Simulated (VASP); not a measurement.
# In4HgP3 (an interface model) in VASP: further runs, part 2 of 2

VASP 6.6.1.

**3. Single point, PBE**

INCAR reads:

```
SYSTEM = In4HgP3
PREC     = Accurate       ! precision mode
ENCUT    = 520            ! plane-wave cutoff, eV
EDIFF    = 1E-6           ! SCF threshold, eV
ISMEAR   = -1             ! smearing method
SIGMA    = 0.1            ! smearing width, eV
LREAL    = .False.        ! projectors in reciprocal space
LASPH    = .True.         ! aspherical terms in the spheres
NELM     = 100            ! most SCF steps
ALGO     = Normal         ! electronic algorithm
ISIF     = 2              ! what is computed and relaxed
LWAVE    = .False.        ! write WAVECAR
LCHARG   = .False.        ! write CHGCAR
GGA      = PE             ! functional
NBANDS   = 50             ! bands
```

KPOINTS reads:

```
Automatic mesh
0
Gamma
  4 4 1
  0 0 0
```

POSCAR reads:

```
In4HgP3
1.0
    3.8678500000     -0.1132560000     -0.0090360000
    1.8358390000      3.2207350000      0.0562230000
   -0.0373060000      0.2895690000     15.7796500000
Hg In P
1 4 3
Direct
    0.5862791386      0.1379918567      0.1749476891
    0.1935763321      0.8639909427      0.0431427816
    0.4832286131      0.8440207074      0.3136472024
    0.8453899747      0.2000125786      0.5498446820
    0.2323498629      0.4482696979      0.7785989199
    0.2207633992      0.4037565725      0.4158520254
    0.4773520296      0.8072020255      0.6533267236
    0.8048871924      0.1634124093      0.9067657030
```

Potentials or basis: VASP PAW PBE potentials, release 64 (Hg, In_d, P).

The run is started by

```console
> cat potpaw_PBE.64/Hg/POTCAR potpaw_PBE.64/In_d/POTCAR potpaw_PBE.64/P/POTCAR > POTCAR
> mpirun -np 1 vasp_std > vasp.out
```

OUTCAR:

```text
SYSTEM = In4HgP3
   PREC = Accurate
   ENCUT = 520
   EDIFF = 1E-6
   ISMEAR = -1
   LREAL = .False.
   LASPH = .True.
   NELM = 100
   ISIF = 2
   GGA = PE

 ion  position               nearest neighbor table
   1  0.586  0.138  0.175-   3 2.53   2 2.97   2 3.04   2 3.11   3 3.34   3 3.78
   2  0.194  0.864  0.043-   8 2.53   1 2.97   1 3.04   1 3.11   8 3.40
   3  0.483  0.844  0.314-   6 2.49   1 2.53   6 2.78   6 2.97   1 3.34   1 3.78
   4  0.845  0.200  0.550-   7 2.65   7 2.69   6 2.85   7 2.94   6 3.00   6 3.42
   5  0.232  0.448  0.779-   7 2.76   8 2.78   7 2.94   8 3.08   8 3.18   7 3.22
   6  0.221  0.404  0.416-   3 2.49   3 2.78   4 2.85   3 2.97   4 3.00   4 3.42
   7  0.477  0.807  0.653-   4 2.65   4 2.69   5 2.76   5 2.94   4 2.94   5 3.22
   8  0.805  0.163  0.907-   2 2.53   5 2.78   5 3.08   5 3.18   2 3.40

[... 731 lines left out ...]
  external PRESSURE =      -0.8085515 kB  Pullay stress =       0.0000000 kB

 VOLUME and BASIS-vectors are now :
 -----------------------------------------------------------------------------
  energy-cutoff  :      520.00
  volume of cell :      199.78
      direct lattice vectors                 reciprocal lattice vectors
     3.867850000 -0.113256000 -0.009036000     0.254303058 -0.145011274  0.003262290
     1.835839000  3.220735000  0.056223000     0.008932245  0.305494192 -0.005584941
    -0.037306000  0.289569000 15.779650000     0.000113798 -0.001171517  0.063394529

 POSITION                                       TOTAL-FORCE (eV/Angst)
 -----------------------------------------------------------------------------------
      2.51444      0.42869      2.76307         0.757787      0.694574     -1.672483
      2.33326      2.77325      0.72761         0.267227     -0.472658     -0.192275
      3.40684      2.75446      4.99233        -0.532611     -1.600206      2.066012
      3.61652      0.70766      8.67996        -0.079807     -0.084315     -0.288828
      1.69260      1.64290     12.30912        -0.334553      0.038678      0.358817
      1.57960      1.39581      6.58271        -0.187138      0.841006      0.769504
      3.30385      2.73490     10.35034         0.144398      0.257302      0.179415
      3.37935      0.69772     14.31036        -0.035303      0.325618     -1.220163
 -----------------------------------------------------------------------------------
    total drift:                               -0.001034     -0.001374      0.000510

  FREE ENERGIE OF THE ION-ELECTRON SYSTEM (eV)
  ---------------------------------------------------
  free  energy   TOTEN  =       -24.3272671745 eV

  energy  without entropy=      -24.1721153848  energy(sigma->0) =      -24.24969128
```

stdout:

```text
POSCAR found type information on POSCAR HgInP
 POSCAR found :  3 types and       8 ions
 scaLAPACK will be used
 LDA part: xc-table for (Slater+PW92), standard interpolation
 POSCAR, INCAR and KPOINTS ok, starting setup
 FFT: planning ... GRIDC
 FFT: planning ... GRID_SOFT
 FFT: planning ... GRID
 WAVECAR not read
 entering main loop
```

Wall time 78 s (1 thread of Intel Xeon 6975P-C (Granite Rapids), shared host); peak memory 0.35 GiB.

What came out:

| Item | Value |
| --- | --- |
| Free energy | -24.3273 eV |
| Pressure | -0.1 GPa |
| Largest force | 2.667 eV/Å |
| Band gap on the k mesh | none (metal or under the smearing width) |

Forces in eV/Å, atoms in the order of the input:
```
Hg   0.758  0.695 -1.672
In   0.267 -0.473 -0.192
In  -0.533 -1.600  2.066
In  -0.080 -0.084 -0.289
In  -0.335  0.039  0.359
P   -0.187  0.841  0.770
P    0.144  0.257  0.179
P   -0.035  0.326 -1.220
```

Stress tensor (GPa, compression positive):
```
-0.08 -0.32 -0.81
-0.32  0.84  0.11
-0.81  0.11 -1.00
```

Levels at points of the mesh, in eV from the Fermi level:
```tsv
k point	band 38	band 39	band 40	band 41	band 42	band 43
(0.00, 0.00, 0.00)	0.42	0.45	0.95	2.48	2.53	3.85
(0.50, 0.00, 0.00)	-1.03	-0.73	-0.43	0.08	0.41	1.47
(0.00, 0.50, 0.00)	-1.29	-0.91	-0.65	-0.27	0.12	1.65
(0.50, 0.50, 0.00)	-1.30	-0.92	-0.60	-0.44	-0.27	1.74
```

Caveat: the k mesh is coarse (spacing up to 0.48 Å⁻¹), so the values aren't converged.

**4. Single point, PBE**

INCAR reads:

```
SYSTEM = In4HgP3
PREC = Accurate ; ENCUT = 520
EDIFF = 1E-6 ; ISMEAR = -1
SIGMA = 0.1 ; LREAL = .False.
LASPH = .True. ; NELM = 60
ALGO = Fast ; ISIF = 2
LWAVE = .False. ; LCHARG = .False.
GGA = PE ; NBANDS = 50
```

KPOINTS reads:

```
regular mesh
0
Gamma
  4 4 1
  0 0 0
```

POSCAR reads:

```
In4HgP3
1.0
    3.8678500000     -0.1132560000     -0.0090360000
    1.8358390000      3.2207350000      0.0562230000
   -0.0373060000      0.2895690000     15.7796500000
Hg In P
1 4 3
Direct
    0.5855955016      0.1396245737      0.1743365238
    0.1936420591      0.8624703333      0.0438297478
    0.4841535520      0.8374450279      0.3149777175
    0.8467962736      0.2002069628      0.5494482714
    0.2334229820      0.4487975370      0.7789391061
    0.2190665147      0.4115620919      0.4171757440
    0.4766708929      0.8104329899      0.6523348252
    0.8018899723      0.1703674200      0.9029990722
```

The run is started by

```console
> cat potpaw_PBE.64/Hg/POTCAR potpaw_PBE.64/In_d/POTCAR potpaw_PBE.64/P/POTCAR > POTCAR
> mpirun -np 1 vasp_std > vasp.out
```

Wall time 75 s (1 thread of Intel Xeon 6975P-C (Granite Rapids), shared host); peak memory 0.35 GiB.

The run converged. Its results:

```
Free energy            : -24.5184 eV
Pressure               : -0.5 GPa
Largest force          : 2.253 eV/Å
Band gap on the k mesh : none (metal or under the smearing width)
```

Forces in eV/Å, atoms in the order of the input:
```
Hg   0.621  0.562 -1.273
In   0.134 -0.330 -0.481
In  -0.370 -1.268  1.825
In  -0.114 -0.083 -0.267
In  -0.379  0.081  0.307
P   -0.201  0.637  0.612
P    0.129  0.244  0.219
P    0.178  0.156 -0.942
```

Stress tensor (GPa, compression positive):
```
-0.14 -0.32 -0.70
-0.32  0.54  0.11
-0.70  0.11 -2.01
```

Levels at points of the mesh, in eV from the Fermi level:
```csv
k point,band 37,band 38,band 39,band 40,band 41,band 42,band 43,band 44
"(0.00, 0.00, 0.00)",0.25,0.39,0.46,0.95,2.47,2.54,3.85,4.44
"(0.50, 0.00, 0.00)",-1.49,-1.06,-0.76,-0.45,0.08,0.40,1.48,2.04
"(0.00, 0.50, 0.00)",-1.40,-1.32,-0.96,-0.68,-0.27,0.12,1.64,1.89
"(0.50, 0.50, 0.00)",-1.39,-1.30,-0.92,-0.63,-0.45,-0.29,1.73,2.04
```

Caveat: the k mesh is coarse (spacing up to 0.48 Å⁻¹), so the values aren't converged.

**5. Molecular dynamics, PBE**

INCAR reads:

```
PREC = Accurate
ENCUT = 520
EDIFF = 1E-5
ISMEAR = -1
SIGMA = 0.1
LREAL = False
LASPH = True
NELM = 80
ALGO = Normal
ISIF = 2
LWAVE = False
LCHARG = True
GGA = PE
NBANDS = 50
IBRION = 0
NSW = 20
POTIM = 1.0
TEBEG = 100.0
TEEND = 100.0
ISYM = 0
NELMIN = 4
RANDOM_SEED = 463714 0 0
MDALGO = 3
LANGEVIN_GAMMA = 10 10 10
```

KPOINTS reads:

```
Automatic mesh
0
Gamma
  4 4 1
```

POSCAR reads:

```
In4HgP3
1.0
    3.8678500000     -0.1132560000     -0.0090360000
    1.8358390000      3.2207350000      0.0562230000
   -0.0373060000      0.2895690000     15.7796500000
Hg In P
1 4 3
Direct
    0.5886960000      0.1351390000      0.1757640000
    0.1972600000      0.8646340000      0.0419150000
    0.4822690000      0.8535340000      0.3113210000
    0.8428560000      0.2001110000      0.5503040000
    0.2291780000      0.4487860000      0.7783230000
    0.2163430000      0.3976550000      0.4146900000
    0.4773530000      0.8042780000      0.6552250000
    0.8088920000      0.1537010000      0.9113460000
```

The run is started by

```console
> cat potpaw_PBE.64/Hg/POTCAR potpaw_PBE.64/In_d/POTCAR potpaw_PBE.64/P/POTCAR > POTCAR
> mpirun -np 1 vasp_std > vasp.out
```

It took 7.2 min on 1 thread of Intel Xeon 6975P-C (Granite Rapids), shared host; peak memory 0.45 GiB.

The path:
```csv
step,potential energy change (eV),largest force (eV/Å),pressure (GPa),volume (Å³),temperature (K)
1,0.0000,3.4136,0.63,199.78,108
2,0.0033,3.4248,0.63,199.78,103
3,0.0016,3.4229,0.61,199.78,106
4,-0.0024,3.4212,0.60,199.78,106
5,-0.0089,3.4204,0.58,199.78,114
6,-0.0181,3.4048,0.55,199.78,120
7,-0.0303,3.3917,0.52,199.78,135
8,-0.0460,3.3667,0.48,199.78,155
9,-0.0637,3.3454,0.43,199.78,162
10,-0.0830,3.3129,0.37,199.78,171
11,-0.1050,3.2776,0.31,199.78,192
12,-0.1285,3.2425,0.25,199.78,227
13,-0.1548,3.1959,0.17,199.78,262
14,-0.1828,3.1503,0.10,199.78,290
15,-0.2121,3.0987,0.02,199.78,321
16,-0.2428,3.0382,-0.06,199.78,357
17,-0.2752,2.9712,-0.15,199.78,389
18,-0.3087,2.9018,-0.23,199.78,416
19,-0.3427,2.8311,-0.31,199.78,447
20,-0.3779,2.7548,-0.40,199.78,470
```

Caveat: the k mesh is coarse (spacing up to 0.48 Å⁻¹), so the values aren't converged.
